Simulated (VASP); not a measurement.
Method: PBE GGA, VASP's PBE PAW potentials (set 64) (plane waves; VASP).

A VASP calculation is set up with these files.

### KPOINTS
```
k-points along high-symmetry lines
10
Line-mode
Reciprocal
  0.000000   0.000000   0.000000 ! GAMMA
  0.500000   0.000000   0.000000 ! M

  0.500000   0.000000   0.000000 ! M
  0.333333   0.333333   0.000000 ! K

  0.333333   0.333333   0.000000 ! K
  0.000000   0.000000   0.000000 ! GAMMA

  0.000000   0.000000   0.000000 ! GAMMA
  0.000000   0.000000   0.500000 ! A

  0.000000   0.000000   0.500000 ! A
  0.500000   0.000000   0.500000 ! L

  0.500000   0.000000   0.500000 ! L
  0.333333   0.333333   0.500000 ! H

  0.333333   0.333333   0.500000 ! H
  0.000000   0.000000   0.500000 ! A

  0.500000   0.000000   0.500000 ! L
  0.500000   0.000000   0.000000 ! M

  0.333333   0.333333   0.500000 ! H
  0.333333   0.333333   0.000000 ! K
```

**POSCAR**
```
W2C
1
    3.0648015135    -0.0000000000     0.0000000000
   -1.5324007568     2.6541961371     0.0000000000
   -0.0000000000     0.0000000000     4.6772600880
C W
1 2
Direct
  0.0000000000   0.0000000000   0.0000000000
  0.3333330000   0.6666670000   0.2537415026
  0.6666670000   0.3333330000   0.7462584974
```

### INCAR
```
! general
SYSTEM  = W2C
PREC    = Accurate
ENCUT   = 500   ! plane-wave cut-off (eV)
LREAL   = .False.
LASPH   = .True.   ! aspherical one-centre terms
ICHARG  = 11   ! fixed density

! electronic loop
EDIFF   = 1E-6
NELM    = 100   ! most electronic steps
ALGO    = Normal   ! blocked Davidson
LMAXMIX = 6   ! l cut-off of mixed one-centre charges

! smearing
ISMEAR  = 0
SIGMA   = 0.05   ! width (eV)

! functional
GGA     = PE   ! PBE

! output
LWAVE   = .False.
LCHARG  = .False.
```

POTCAR, in this order: C W_sv (PBE.64 set). Program: vasp_std. Read from the step before: CHGCAR.

Output

### OSZICAR
```
       N       E                     dE             d eps       ncg     rms          rms(c)
DAV:   1     0.330427341330E+03    0.33043E+03   -0.19683E+04  3616   0.183E+03
DAV:   2    -0.191642790359E+02   -0.34959E+03   -0.33922E+03  3872   0.519E+02
DAV:   3    -0.341124352616E+02   -0.14948E+02   -0.14291E+02  4516   0.971E+01
DAV:   4    -0.344891360737E+02   -0.37670E+00   -0.37377E+00  4420   0.137E+01
DAV:   5    -0.344969764834E+02   -0.78404E-02   -0.78327E-02  4344   0.186E+00
DAV:   6    -0.344972236577E+02   -0.24717E-03   -0.24711E-03  4484   0.285E-01
DAV:   7    -0.344972281546E+02   -0.44970E-05   -0.44985E-05  4492   0.410E-02
DAV:   8    -0.344972282281E+02   -0.73494E-07   -0.72893E-07  3136   0.667E-03
   1 F= -.34497228E+02 E0= -.34496630E+02  d E =-.119696E-02
```

File OUTCAR:
```
 val. band max:       11.4906056682   @ k =   0.2222   0.2222   0.5000

 cond. band min:      11.5077736946   @ k =   0.2222   0.0000   0.0000



 k-point     1 :       0.0000    0.0000    0.0000
  band No.  band energies     occupation
      1     -63.2527      2.00000
      2     -63.1764      2.00000
      3     -27.9127      2.00000
      4     -27.3200      2.00000
      5     -27.3200      2.00000
      6     -27.1849      2.00000
      7     -27.1849      2.00000
      8     -27.0195      2.00000
      9      -3.0484      2.00000
     10       3.1415      2.00000
     11       6.1499      2.00000
     12       6.1500      2.00000
     13       7.5896      2.00000
     14      10.0851      2.00000
     15      10.2100      2.00000
     16      10.2100      2.00000
     17      10.5106      2.00000
     18      10.5106      2.00000
     19      12.1275      0.00000
     20      12.1275      0.00000

 k-point     2 :       0.0556    0.0000    0.0000
  band No.  band energies     occupation
      1     -63.2514      2.00000
      2     -63.1761      2.00000
      3     -27.9047      2.00000
      4     -27.3350      2.00000
      5     -27.3259      2.00000
      6     -27.1999      2.00000
      7     -27.1859      2.00000
      8     -27.0234      2.00000
      9      -2.9867      2.00000
     10       3.2289      2.00000
     11       5.8771      2.00000
     12       6.1635      2.00000
     13       7.7318      2.00000
     14       9.9404      2.00000
     15      10.1273      2.00000
     16      10.2904      2.00000
     17      10.4114      2.00000
     18      10.4146      2.00000
     19      12.2962      0.00000
     20      12.3091      0.00000

 k-point     3 :       0.1111    0.0000    0.0000
  band No.  band energies     occupation
      1     -63.2474      2.00000
      2     -63.1752      2.00000
      3     -27.8814      2.00000
      4     -27.3784      2.00000
      5     -27.3424      2.00000
      6     -27.2426      2.00000
...
```

The density is held fixed in this step, so its total energy and stress have no physical meaning. Unless said otherwise, spin-orbit coupling is left out, though it shifts the bands of the heavy elements here.

The structure was generated: W2C was put into the CdI2 type (P-3m1), which need not be its known phase. It was relaxed first, which changed the volume by -11 %.
